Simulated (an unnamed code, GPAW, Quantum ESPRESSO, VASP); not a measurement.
Code comparison for PdAu₃ (P1, 4 atoms in the cell)

Self-consistent single point, at a second geometry (lattice scaled by 0.98). First geometry:

```xyz
4
Lattice="-2.0526 2.0526 4.0027 2.0526 -2.0526 4.0027 2.0526 2.0526 -4.0027" Properties=species:S:1:pos:R:3 pbc="T T T"
Pd     0.0425    -0.0983    -0.0533
Au    -0.0938     2.1173     2.0121
Au     2.1218     0.0410     2.0085
Au    -0.0179    -0.0073     4.0380
```

Shared settings, as the unnamed code writes them: kpoints.mp_grid.grid = 5 5 6; scf.occupations.method = gaussian; scf.occupations.width = 0.0037 Ry. Potentials and cutoffs stand in the table.

```json
[
 {"code": "VASP", "model": "PBEsol, VASP's PBE PAW potentials (set 64)", "ΔF from the first geometry (meV/atom)": "9.9", "pressure (GPa)": "6.92", "largest force (eV/Å)": "1.457", "cutoff": "300 eV"},
 {"code": "unnamed code", "model": "PBEsol, PAW files made with PBE", "ΔF from the first geometry (meV/atom)": "10.5", "pressure (GPa)": "7.71", "largest force (eV/Å)": "1.474", "cutoff": "30.9 Ry"},
 {"code": "GPAW", "model": "PBEsol, GPAW PAW datasets PBEsol (made by gpaw-setup)", "ΔF from the first geometry (meV/atom)": "28.5", "pressure (GPa)": "11.03", "largest force (eV/Å)": "1.610", "cutoff": "550 eV"},
 {"code": "Quantum ESPRESSO", "model": "PBEsol, GBRV 1.5 ultrasoft (PBESOL) pseudopotentials", "ΔF from the first geometry (meV/atom)": "9.8", "pressure (GPa)": "7.64", "largest force (eV/Å)": "1.484", "cutoff": "40 Ry"}
]
```

For VASP (by 0.7 GPa) the energy change implies a higher mean pressure, against the two pressures, than for the other programs: a sign of finite-basis (Pulay) stress.

Size of the force on each atom (eV/Å): Sizes of forces hide their directions.

```json
[
 {"code": "VASP", "Pd1": "1.314", "Au2": "1.457", "Au3": "1.086", "Au4": "0.297"},
 {"code": "unnamed code", "Pd1": "1.331", "Au2": "1.474", "Au3": "1.099", "Au4": "0.301"},
 {"code": "GPAW", "Pd1": "1.399", "Au2": "1.610", "Au3": "1.207", "Au4": "0.324"},
 {"code": "Quantum ESPRESSO", "Pd1": "1.358", "Au2": "1.484", "Au3": "1.118", "Au4": "0.317"}
]
```

On the unnamed code's run: spin-orbit coupling is off. Spin polarisation is off.

The spread over the programs that give each value: ΔF from the first geometry within 18.7 meV/atom; pressure within 4.11 GPa; largest force within 0.153 eV/Å.

The unnamed code's pressure is given at a fixed set of plane waves, as the other plane-wave codes print theirs; with its correction for the finite basis it is 7.77 GPa. In the pressure, GPAW (by 3.35) lies more than 1 GPa from the median of the plane-wave programs. In the force vectors, GPAW (by 0.132) lies more than 0.08 eV/Å from the median of the plane-wave programs.

VASP's run is marked for a possible Pulay error in its stress at this cutoff; no cutoff test was made.

The starting cell comes from a database of computed structures (which also holds hypothetical and non-ambient phases and stackings), without a prior relaxation at this level. Its atoms were displaced at random from the sites of space group no. 139. For this run, on top of that: lattice scaled by 0.98.

Left out of this page: CP2K and SIESTA (not drawn, or without a comparable value).

Keys are those of the unnamed code.
